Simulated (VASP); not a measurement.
Level of theory: PBE GGA, VASP's PBE PAW potentials (set 64) (plane waves; VASP).

VASP input:

### INCAR
```
SYSTEM = Ti(100) slab
PREC = Normal; ENCUT = 400; LREAL = .FALSE.
LASPH = .TRUE.
EDIFF = 1E-6; NELM = 100; NELMIN = 4
ALGO = Normal; LMAXMIX = 4
ISMEAR = 1; SIGMA = 0.1
GGA = PE
LWAVE = .FALSE.; LCHARG = .FALSE.; LORBIT = 11
LVHAR = .TRUE.
DIPOL = 0.5 0.5 0.5
LDIPOL = .TRUE.; IDIPOL = 3
```

File POSCAR:
```
Ti(100) slab
1
    4.6506628932     0.0000000000     0.0000000000
    0.0000000000     2.9338911632     0.0000000000
    0.0000000000     0.0000000000    30.1630366868
Ti
12
Direct
  0.2500000000   0.5000000000   0.3050155812
  0.7500000000   0.0000000000   0.2778250359
  0.2500000000   0.0000000000   0.3878352438
  0.7500000000   0.5000000000   0.3582646083
  0.2500000000   0.5000000000   0.4719350184
  0.7500000000   0.0000000000   0.4428645699
  0.2500000000   0.0000000000   0.5571354301
  0.7500000000   0.5000000000   0.5280649816
  0.2500000000   0.5000000000   0.6417353917
  0.7500000000   0.0000000000   0.6121647562
  0.2500000000   0.0000000000   0.7221749641
  0.7500000000   0.5000000000   0.6949844188
```

KPOINTS:
```
Regular mesh
0
G
6 9 1
```

POTCAR, in this order: Ti_sv (PBE.64 set). Program: vasp_std. Read from the step before: WAVECAR.

Output of the run:

File OSZICAR:
```
       N       E                     dE             d eps       ncg     rms          rms(c)
DAV:   1    -0.904941489947E+02   -0.90494E+02   -0.16262E-03  4898   0.269E-01    0.153E-01
DAV:   2    -0.905312185658E+02   -0.37070E-01   -0.15493E-01  5154   0.258E+00    0.124E+00
DAV:   3    -0.904931286889E+02    0.38090E-01   -0.11469E-01  5234   0.237E+00    0.108E-01
DAV:   4    -0.904936214083E+02   -0.49272E-03   -0.45604E-03  4604   0.243E-01    0.346E-02
DAV:   5    -0.904936447515E+02   -0.23343E-04   -0.47217E-04  4776   0.128E-01    0.238E-02
DAV:   6    -0.904936442386E+02    0.51281E-06   -0.98857E-05  4674   0.616E-02    0.102E-02
DAV:   7    -0.904936437381E+02    0.50050E-06   -0.82788E-06  3992   0.190E-02
   1 F= -.90493644E+02 E0= -.90488896E+02  d E =-.142426E-01
```

### OUTCAR
```
------------------------ aborting loop because EDIFF is reached ----------------------------------------
  FORCE on cell =-STRESS in cart. coord.  units (eV):
  Direction    XX          YY          ZZ          XY          YZ          ZX
  --------------------------------------------------------------------------------------
  Total       -3.4150505     -4.2155003     -1.5027874      0.0000000      0.0000000     -0.0000000
  in kB      -13.2945547    -16.4106499     -5.8502470      0.0000000      0.0000000     -0.0000000
  external PRESSURE =     -11.8518172 kB  Pullay stress =       0.0000000 kB
  volume of cell :      411.56
      direct lattice vectors                 reciprocal lattice vectors
     4.650662893  0.000000000  0.000000000     0.215023110  0.000000000  0.000000000
     0.000000000  2.933891163  0.000000000     0.000000000  0.340844273  0.000000000
     0.000000000  0.000000000 30.163036687     0.000000000  0.000000000  0.033153161
 POSITION                                       TOTAL-FORCE (eV/Angst)
 -----------------------------------------------------------------------------------
      1.16267      1.46695      9.20020         0.000000     -0.000000      0.012181
      3.48800      0.00000      8.38005        -0.000000     -0.000000      0.008533
      1.16267      0.00000     11.69829         0.000000     -0.000000     -0.026106
      3.48800      1.46695     10.80635         0.000000     -0.000000      0.004850
      1.16267      1.46695     14.23499         0.000000      0.000000      0.025271
      3.48800      0.00000     13.35814        -0.000000     -0.000000      0.051637
      1.16267      0.00000     16.80490        -0.000000     -0.000000     -0.051637
      3.48800      1.46695     15.92804         0.000000     -0.000000     -0.025271
      1.16267      1.46695     19.35669        -0.000000      0.000000     -0.004850
      3.48800      0.00000     18.46475        -0.000000      0.000000      0.026106
      1.16267      0.00000     21.78299         0.000000      0.000000     -0.008533
      3.48800      1.46695     20.96284         0.000000     -0.000000     -0.012181
 -----------------------------------------------------------------------------------
    total drift:                               -0.000000      0.000000      0.000000
  FREE ENERGIE OF THE ION-ELECTRON SYSTEM (eV)
  ---------------------------------------------------
  free  energy   TOTEN  =       -90.4936437381 eV

  energy  without entropy=      -90.4794011341  energy(sigma->0) =      -90.48889620

 total charge

# of ion       s       p       d       tot
------------------------------------------
    1        2.248   6.096   1.900  10.245
    2        2.253   6.044   1.923  10.220
    3        2.248   6.123   1.878  10.249
    4        2.250   6.130   1.887  10.267
    5        2.246   6.120   1.876  10.242
    6        2.246   6.121   1.878  10.245
    7        2.246   6.121   1.878  10.245
    8        2.246   6.120   1.876  10.242
    9        2.250   6.130   1.887  10.267
   10        2.248   6.123   1.878  10.249
   11        2.253   6.044   1.923  10.220
   12        2.248   6.096   1.900  10.245
--------------------------------------------------
tot         26.983  73.268  22.684 122.935
```
(Selected blocks of OUTCAR.)

### OUTCAR
```
 val. band max:        2.4005791394   @ k =   0.0000   0.1111   0.0000

 cond. band min:       2.4242052217   @ k =   0.1667   0.3333   0.0000


 Fermi energy:         2.4076599290

 k-point     1 :       0.0000    0.0000    0.0000
  band No.  band energies     occupation
      1     -54.6015      2.00000
      2     -54.6015      2.00000
      3     -54.4279      2.00000
      4     -54.4138      2.00000
      5     -54.3696      2.00000
      6     -54.3341      2.00000
      7     -54.3166      2.00000
      8     -54.3099      2.00000
      9     -54.2846      2.00000
     10     -54.2799      2.00000
     11     -54.2655      2.00000
     12     -54.2613      2.00000
     13     -31.0673      2.00000
     14     -31.0670      2.00000
     15     -31.0444      2.00000
     16     -31.0359      2.00000
     17     -30.9723      2.00000
     18     -30.9138      2.00000
     19     -30.8264      2.00000
     20     -30.8240      2.00000
     21     -30.7539      2.00000
     22     -30.7442      2.00000
     23     -30.6870      2.00000
     24     -30.6350      2.00000
     25     -30.6137      2.00000
     26     -30.6136      2.00000
     27     -30.5846      2.00000
     28     -30.5203      2.00000
     29     -30.5110      2.00000
     30     -30.5057      2.00000
     31     -30.4960      2.00000
     32     -30.4899      2.00000
     33     -30.4766      2.00000
     34     -30.4491      2.00000
     35     -30.4237      2.00000
     36     -30.4206      2.00000
     37     -30.4188      2.00000
     38     -30.4085      2.00000
     39     -30.3888      2.00000
     40     -30.3817      2.00000
     41     -30.3686      2.00000
     42     -30.3427      2.00000
     43     -30.3388      2.00000
     44     -30.3254      2.00000
     45     -30.3197      2.00000
     46     -30.3119      2.00000
     47     -30.2932      2.00000
     48     -30.2814      2.00000
     49      -3.6061      2.00000
     50      -3.1804      2.00000
     51      -2.4696      2.00000
...
```

The run did not end as a converged relaxation.

The cell is a thin slab with vacuum, built from Ti (hcp): (100) face.
